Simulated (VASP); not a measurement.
A cell of EuO (rock salt) near the equilibrium that a frozen-4f potential gives, with a lattice constant clearly shorter than that of real EuO:

```
CELL_PARAMETERS angstrom
      0.00000     2.46769     2.46769
      2.46769     0.00000     2.46769
      2.46769     2.46769     0.00000
ATOMIC_POSITIONS crystal
  Eu 0.00000 0.00000 0.00000
  O  0.50000 0.50000 0.50000
```

Computed with r2SCAN meta-GGA, VASP's PBE PAW potentials (set 64) (plane waves; VASP).

The 4f electrons are frozen in the core of the lanthanide potential, so 4f levels, which can set the real gap, and their magnetism are missing.

| run | ΔE (meV/atom) | σxx | σyy | σzz | largest shear component, with its sign (GPa) | largest force (eV/Å) | gap (eV) |
|---|---|---|---|---|---|---|---|
| as it is | 0.0 | -0.21 | -0.21 | -0.21 | 0.00 | 0.000 | 3.14 |
| after one change | 1.6 | 1.73 | 1.73 | 1.73 | 0.00 | 0.000 | 3.09 |
Stress is in GPa, positive when the cell is compressed; gaps are those on the k-mesh, and 0.00 means metallic.

**Question.** Name the change that produced these shifts.
(A) isotropic strain of +4.0 %
(B) isotropic strain of -0.5 %
(C) biaxial strain of +1.0 % in the xz plane
(D) uniaxial strain of -1.0 % along y

**Answer.** B, isotropic strain of -0.5 %

The compound is EuO in the rock salt structure.
